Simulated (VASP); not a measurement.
OSZICAR of a VASP run on CsI (CsCl type):

**OSZICAR**
```
       N       E                     dE             d eps       ncg     rms          rms(c)
DAV:   1    -0.680193862286E+01   -0.68019E+01   -0.59185E-01   240   0.671E+00    0.378E+00
DAV:   2    -0.680582569986E+01   -0.38871E-02   -0.10119E-02   268   0.708E-01    0.240E+00
DAV:   3    -0.680497493846E+01    0.85076E-03   -0.79040E-04   268   0.209E-01    0.140E+00
DAV:   4    -0.680464811525E+01    0.32682E-03   -0.24691E-04   248   0.112E-01    0.813E-01
DAV:   5    -0.680454181661E+01    0.10630E-03   -0.81773E-05   264   0.681E-02    0.473E-01
DAV:   6    -0.680450916719E+01    0.32649E-04   -0.24402E-05   280   0.380E-02    0.276E-01
DAV:   7    -0.680450014333E+01    0.90239E-05   -0.72007E-06   276   0.213E-02    0.161E-01
DAV:   8    -0.680449841474E+01    0.17286E-05   -0.22522E-06   248   0.125E-02    0.937E-02
DAV:   9    -0.680449869667E+01   -0.28193E-06   -0.80626E-07   148   0.805E-03
   1 F= -.68044987E+01 E0= -.68044987E+01  d E =-.292785E-13
```

Task: Which electronic solver shows in the log?

Result: It is blocked Davidson (ALGO = Normal, or the opening steps of other solvers). The INCAR had ALGO = Normal.

Task: Can the final energy be trusted as converged?

Result: The run converged. It stopped with EDIFF = 1E-6, NELM = 60 (PBE0 hybrid, plane waves, VASP's PBE PAW potentials (set 64)).

The compound is CsI in the CsCl type structure. This cell is one point of a volume scan, at 0.94 of the reference volume. The cell's shape comes from a PBE relaxation.
